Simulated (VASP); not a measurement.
**From VASP inputs to the unnamed code: InBi (strained zincblende)**

INCAR

```
ENCUT = 520
EDIFF = 1E-7
IBRION = -1
ALGO = Normal
NBANDS = 21
LASPH = .TRUE.
ISMEAR = -1
ISIF = 2
METAGGA = R2SCAN
SIGMA = 0.02
NSW = 0
LCHARG = .FALSE.
PREC = Accurate
NELM = 120
LWAVE = .FALSE.
LREAL = .FALSE.
```

KPOINTS

```
KPOINTS created by Atomic Simulation Environment
0
Gamma
6 6 6
0 0 0
```

KPOINTS_OPT

```
special points
6
Reciprocal
0.0000000000 0.0000000000 0.0000000000 1
-0.5000000000 -0.5000000000 0.0000000000 1
-0.3750000000 -0.3750000000 0.2500000000 1
-0.3750000000 0.0000000000 0.3750000000 1
0.0000000000 0.0000000000 0.5000000000 1
-0.5000000000 -0.2500000000 0.2500000000 1
```

POSCAR

```
In Bi
 1.0000000000000000
     0.0000000000000000    3.2908500936000000    3.3807788098999998
     3.2908500936000000    0.0000000000000000    3.3807788098999998
     3.2908500936000000    3.2908500936000000    0.0000000000000000
 In  Bi
   1   1
Cartesian
  0.0000000000000000  0.0000000000000000  0.0000000000000000
  1.6454250468000000  1.6454250468000000  1.6903894049500003
```

VASP ran with the recommended PBE PAW datasets (28 valence electrons in the cell).

Write an unnamed-code input for this cell and level of theory.



```yaml
crystal:
  lattice:
    - [0.0, 3.2908500936, 3.3807788099]
    - [3.2908500936, 0.0, 3.3807788099]
    - [3.2908500936, 3.2908500936, 0.0]
  atoms:
    - { symbol: In, position: [0.0, 0.0, 0.0] }
    - { symbol: Bi, position: [0.25, 0.25, 0.25] }
kpoints:
  mp_grid: { grid: [6, 6, 6] }
  band_path:
    path:
      - [0.0, 0.0, 0.0]
      - [-0.5, -0.5, 0.0]
      - [-0.375, -0.375, 0.25]
      - [-0.375, 0.0, 0.375]
      - [0.0, 0.0, 0.5]
      - [-0.5, -0.25, 0.25]
    npoints: 1
hamiltonian:
  xc: r2scan
scf:
  occupations: { method: fermi_dirac, width: 0.02 }
  n_extra_bands: 4
output:
  forces: true
  stress: true
  eigenvalues: true
```

Other inputs would serve too.

```
                              VASP  unnamed
gap between bands v and c  0.00 eV  0.00 eV
         least direct gap  0.00 eV  0.00 eV
                 pressure  2.2 GPa  2.2 GPa
```

Each program uses its own PAW datasets. VASP's cell holds 28 valence electrons and the unnamed code's 28. The unnamed code's stress includes a Pulay correction; VASP's doesn't.

The r2SCAN single point behind this (2 atoms in its input) took 2.6 min (wall time) on one MPI rank of Intel Xeon Platinum 8488C. Command: `mpirun -np 1 vasp_std`. The host was shared, so the time is rough.
